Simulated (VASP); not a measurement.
These are PBE GGA, VASP's PBE PAW potentials (set 64) (plane waves; VASP 6.6.1) values and carry that method's errors.

VASP input:

### INCAR
```
LWAVE = .True.
LREAL = .False.   ! projection in real space or not
SYSTEM = Re(001) slab
ENCUT = 400   ! plane-wave cut-off (eV)
ISMEAR = 1   ! Methfessel-Paxton
IDIPOL = 3
EDIFFG = -0.03   ! ionic stop
LASPH = .True.   ! aspherical one-centre terms
LMAXMIX = 6   ! l cut-off of mixed one-centre charges
LDIPOL = .True.
GGA = PE
NELM = 100   ! most electronic steps
DIPOL = 0.5 0.5 0.5
ISIF = 2   ! forces and stress, cell fixed
LCHARG = .False.
ALGO = Normal   ! blocked Davidson
SIGMA = 0.1   ! width (eV)
NSW = 50
NELMIN = 4
PREC = Normal
IBRION = 2   ! conjugate gradients
EDIFF = 1E-5   ! SCF stop (eV)
```

**KPOINTS**
```
K-points
0
gamma
 11 11 1
```

**POSCAR**
```
Re(001) slab
1.0
  2.7723894845   0.0000000000   0.0000000000
 -1.3861947422   2.4009596078   0.0000000000
  0.0000000000   0.0000000000  28.5448435625
Re
6
Cartesian
  1.3861961285   0.8003190689  10.9079837948
 -0.0000013862   1.6006405389   8.6650441670
  1.3861961285   0.8003190689  15.3938915951
 -0.0000013862   1.6006405389  13.1509519674
  1.3861961285   0.8003190689  19.8797993955
 -0.0000013862   1.6006405389  17.6368597677
```

POTCAR, in this order: Re (PBE.64 set). Program: vasp_std.

Unless said otherwise, spin-orbit coupling is left out, though it shifts the bands of the heavy elements here.

### Question
Estimate the energy per atom (σ→0), band gap (on the k-mesh).

### Answer

```
Property                                                     Value
------------------------  ----------------------------------------
energy per atom (σ→0)                              -12.059 eV/atom
band gap (on the k-mesh)  none (metal, semimetal or under 0.01 eV)
```

File OSZICAR:
```
...
DAV:   2    -0.723568561098E+02   -0.11355E-02   -0.12196E-02  1248   0.296E+00    0.186E-01
DAV:   3    -0.723584541382E+02   -0.15980E-02   -0.15196E-02  1559   0.235E+00    0.265E-01
DAV:   4    -0.723566348490E+02    0.18193E-02   -0.10566E-02  1582   0.201E+00    0.983E-02
DAV:   5    -0.723567136705E+02   -0.78821E-04   -0.14968E-03  1351   0.672E-01    0.833E-02
DAV:   6    -0.723567158468E+02   -0.21763E-05   -0.36392E-04  1142   0.402E-01    0.703E-02
DAV:   7    -0.723567018437E+02    0.14003E-04   -0.15101E-04   900   0.167E-01    0.255E-02
DAV:   8    -0.723567028272E+02   -0.98353E-06   -0.64703E-05   666   0.184E-01
  12 F= -.72356703E+02 E0= -.72355821E+02  d E =-.456351E-03
```

The cell is a thin slab with vacuum, built from Re (hcp): (001) face. VASP warned that the highest band is occupied, so more bands are needed.
